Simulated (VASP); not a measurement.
Consider the following.

```yaml
crystal:
  lattice:
    - [0.00000, 3.68894, 3.68894]
    - [3.68894, 0.00000, 3.68894]
    - [3.68894, 3.68894, 0.00000]
  atoms:
    - { symbol: Lu, position: [0.75000, 0.75000, 0.75000] }
    - { symbol: Lu, position: [0.50000, 0.50000, 0.50000] }
    - { symbol: Ir, position: [0.12500, 0.62500, 0.12500] }
    - { symbol: Ir, position: [0.12500, 0.12500, 0.12500] }
    - { symbol: Ir, position: [0.62500, 0.12500, 0.12500] }
    - { symbol: Ir, position: [0.12500, 0.12500, 0.62500] }
```

Method: PBEsol GGA, VASP's PBE PAW potentials (set 64) (plane waves; VASP 6.6.1). Settings: 300 eV cut-off, 6×6×6 Γ-centred mesh, Fermi-Dirac smearing of 0.14 eV, potentials Lu_3 Ir.

At this cut-off the stress carries a Pulay error, which pulls relaxed volumes low.

Give the stress tensor in GPa (positive for a compressed cell).

```
4.25  0.00  0.00
0.00  4.25  0.00
0.00  0.00  4.25
```
The pressure is its mean diagonal, 4.25 GPa.

The structure comes from a computed database's LuIr2 entry (Fd-3m); how it stands against other phases isn't given here. The cell was not relaxed at this level.
